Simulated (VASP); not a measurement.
Here is a VASP 6.6.1 calculation.

File INCAR:

```
SYSTEM = Tl5Si4
PREC = Accurate ; ENCUT = 520
EDIFF = 1E-6 ; ISMEAR = -1
SIGMA = 0.1 ; LREAL = .False.
LASPH = .True. ; NELM = 100
ALGO = Fast ; ISIF = 2
LWAVE = .False. ; LCHARG = .False.
GGA = PE ; NBANDS = 50
```

Contents of KPOINTS:

```
Automatic mesh
0
Gamma
  2 2 2
  0 0 0
```

POSCAR

```
Tl5Si4
1.0
    6.6258750000     -0.2446510000      0.0371060000
   -0.2446510000      6.7752590000     -0.1057360000
    0.0371060000     -0.1057360000      6.6458620000
Tl Si
5 4
Direct
    0.0013702595      0.4911126197      0.5130982917
    0.4470639025      0.0036142212      0.4818004647
    0.9592149930      0.9933110226      0.4787067656
    0.4980412881      0.0287101633      0.9819880969
    0.5089672409      0.5247595577      0.9896683437
    0.2472412579      0.2601285240      0.2573986362
    0.2236673497      0.7337142344      0.7813566709
    0.6938034595      0.7573343377      0.2795129108
    0.7116899849      0.2452500705      0.7166441002
```

Potentials or basis: VASP PAW PBE potentials, release 64 (Tl_d, Si).

Command:

```console
$ cat potpaw_PBE.64/Tl_d/POTCAR potpaw_PBE.64/Si/POTCAR > POTCAR
$ mpirun -np 1 vasp_std > vasp.out
```

Estimate the band gap on the k mesh.

none (metal or under the smearing width).

What does it give for the pressure?

0.1 GPa.

Estimate the largest force.

0.677 eV/Å.

Forces on the atoms (eV/Å):
```
Tl  -0.089  0.189 -0.080
Tl  -0.239 -0.173  0.209
Tl   0.442  0.197  0.318
Tl  -0.206 -0.357  0.398
Tl  -0.162 -0.348 -0.336
Si   0.137 -0.001  0.082
Si   0.273  0.468 -0.407
Si  -0.193 -0.380 -0.023
Si   0.036  0.404 -0.162
```

Caveat: the k mesh is coarse (spacing up to 0.48 Å⁻¹), so the values aren't converged. The run has no spin-orbit coupling, so splittings on Tl are missing.

The PBE single point behind this (9 atoms in its input) took 2.2 min (wall time) on one MPI rank of Intel Xeon Platinum 8259CL (Skylake/Cascade Lake). The host was shared with other jobs.
